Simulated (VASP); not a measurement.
Given:

```
Sn24NO47
1.0
    9.64982     0.00000     0.00000
    0.00000     9.64982     0.00000
    0.00000     0.00000     9.71431
Sn O N
24 47 1
Direct
  0.00000   0.00000   0.00000
  0.25000   0.25000   0.16667
  0.00000   0.00000   0.33333
  0.25000   0.25000   0.50000
  0.00000   0.00000   0.66667
  0.25000   0.25000   0.83333
  0.00000   0.50000   0.00000
  0.25000   0.75000   0.16667
  0.00000   0.50000   0.33333
  0.24596   0.74613   0.49833
  0.00000   0.50000   0.66667
  0.25000   0.75000   0.83333
  0.50000   0.00000   0.00000
  0.75000   0.25000   0.16667
  0.50000   0.00000   0.33333
  0.75000   0.25000   0.50000
  0.50000   0.00000   0.66667
  0.75000   0.25000   0.83333
  0.50000   0.50000   0.00000
  0.75000   0.75000   0.16667
  0.50494   0.49975   0.33497
  0.75000   0.75000   0.50000
  0.50299   0.50201   0.66273
  0.75000   0.75000   0.83333
  0.15350   0.15350   0.00000
  0.40350   0.09650   0.16667
  0.09650   0.40350   0.16667
  0.34650   0.34650   0.00000
  0.15350   0.15350   0.33333
  0.40350   0.09650   0.50000
  0.09650   0.40350   0.50000
  0.34796   0.34158   0.33109
  0.15350   0.15350   0.66667
  0.40350   0.09650   0.83333
  0.09650   0.40350   0.83333
  0.34135   0.34968   0.66671
  0.15350   0.65350   0.00000
  0.40595   0.60134   0.16699
  0.09650   0.90350   0.16667
  0.34650   0.84650   0.00000
  0.14958   0.65564   0.33423
  0.09650   0.90350   0.50000
  0.34325   0.84889   0.33819
  0.15508   0.65346   0.66246
  0.39838   0.59682   0.83338
  0.09650   0.90350   0.83333
  0.34653   0.84397   0.66577
  0.65350   0.15350   0.00000
  0.90350   0.09650   0.16667
  0.59650   0.40350   0.16667
  0.84650   0.34650   0.00000
  0.65350   0.15350   0.33333
  0.90350   0.09650   0.50000
  0.60146   0.40265   0.50412
  0.84650   0.34650   0.33333
  0.65350   0.15350   0.66667
  0.90350   0.09650   0.83333
  0.59650   0.40350   0.83333
  0.84650   0.34650   0.66667
  0.65350   0.65350   0.00000
  0.90350   0.59650   0.16667
  0.59650   0.90350   0.16667
  0.84650   0.84650   0.00000
  0.65320   0.65415   0.32895
  0.90350   0.59650   0.50000
  0.59650   0.90350   0.50000
  0.84650   0.84650   0.33333
  0.65043   0.65254   0.66938
  0.90350   0.59650   0.83333
  0.59650   0.90350   0.83333
  0.84650   0.84650   0.66667
  0.40129   0.59687   0.50323
```
Cell charge +1.

These are PBE GGA, VASP's PBE PAW potentials (set 64) (plane waves; VASP) values and carry that method's errors. Settings: PREC = Normal, LREAL = Auto, ISYM = 0, NELECT = 382.0, EDIFF = 1E-5, 400 eV cut-off, 1×1×1 Γ-centred mesh, Gaussian smearing of 0.050 eV, potentials Sn O N.

The cell is charged, with a uniform compensating background. The supercell is sampled at Γ alone, which is coarse: total energies, pressure and levels can be off, energies of defects by several tenths of an eV.

Question: The ions are relaxed. Give the cell that the relaxation ends in.

Answer: 
```
Sn24NO47
1.0
    9.64982     0.00000     0.00000
    0.00000     9.64982     0.00000
    0.00000     0.00000     9.71431
Sn O N
24 47 1
Direct
  0.00021   0.99979   0.99997
  0.24939   0.24986   0.16646
  0.99964   0.00038   0.33263
  0.24886   0.24874   0.50008
  0.99955   0.00049   0.66730
  0.24949   0.24987   0.83360
  0.99961   0.50010   0.00000
  0.25028   0.74962   0.16609
  0.99954   0.49937   0.33339
  0.24713   0.75275   0.50001
  0.99968   0.49915   0.66663
  0.25014   0.74959   0.83391
  0.49973   0.00026   0.00001
  0.75002   0.24983   0.16660
  0.50049   0.00035   0.33341
  0.75047   0.24943   0.50006
  0.50068   0.00018   0.66662
  0.75003   0.24979   0.83339
  0.49969   0.50034   0.99998
  0.75005   0.75058   0.16643
  0.50060   0.49943   0.33252
  0.75126   0.75119   0.50005
  0.50047   0.49960   0.66744
  0.75017   0.75056   0.83359
  0.15322   0.15284   0.00001
  0.40272   0.09674   0.16698
  0.09686   0.40349   0.16654
  0.34742   0.34573   0.00005
  0.15224   0.15335   0.33305
  0.40241   0.09598   0.50006
  0.09643   0.40273   0.49993
  0.34689   0.34529   0.33375
  0.15226   0.15330   0.66704
  0.40289   0.09675   0.83298
  0.09665   0.40316   0.83357
  0.34682   0.34534   0.66630
  0.15220   0.65362   0.99998
  0.40315   0.59695   0.16523
  0.09702   0.90310   0.16666
  0.34611   0.84767   0.00000
  0.15160   0.65387   0.33233
  0.09584   0.90400   0.50001
  0.34600   0.84834   0.33238
  0.15151   0.65384   0.66765
  0.40299   0.59685   0.83487
  0.09688   0.90305   0.83325
  0.34626   0.84806   0.66763
  0.65283   0.15347   0.00003
  0.90312   0.09677   0.16618
  0.59677   0.40331   0.16671
  0.84643   0.34694   0.00001
  0.65353   0.15289   0.33304
  0.90333   0.09660   0.49993
  0.59886   0.40133   0.50006
  0.84711   0.34616   0.33305
  0.65361   0.15280   0.66699
  0.90311   0.09676   0.83383
  0.59663   0.40323   0.83327
  0.84723   0.34603   0.66703
  0.65419   0.65258   0.99997
  0.90289   0.59693   0.16696
  0.59648   0.90314   0.16654
  0.84712   0.84679   0.00001
  0.65463   0.65314   0.33378
  0.90382   0.59741   0.50008
  0.59722   0.90355   0.49989
  0.84665   0.84774   0.33298
  0.65438   0.65340   0.66627
  0.90309   0.59697   0.83299
  0.59663   0.90320   0.83358
  0.84665   0.84779   0.66705
  0.40149   0.59825   0.49986
```
Cell charge +1.

Question: How much energy does the relaxation gain?

Answer: The energy (σ→0) changes by -4.3 meV/atom, in 16 ionic steps at fixed cell. The start has the atoms near the defect shifted irregularly off their lattice sites, so the gain includes the undoing of these shifts and isn't the defect's relaxation energy from ideal sites.

The cell is a supercell with a defect, built from SnO2 (rutile): N_O, charge +1. The run is not spin-polarised, so no state with unpaired spins was tried.
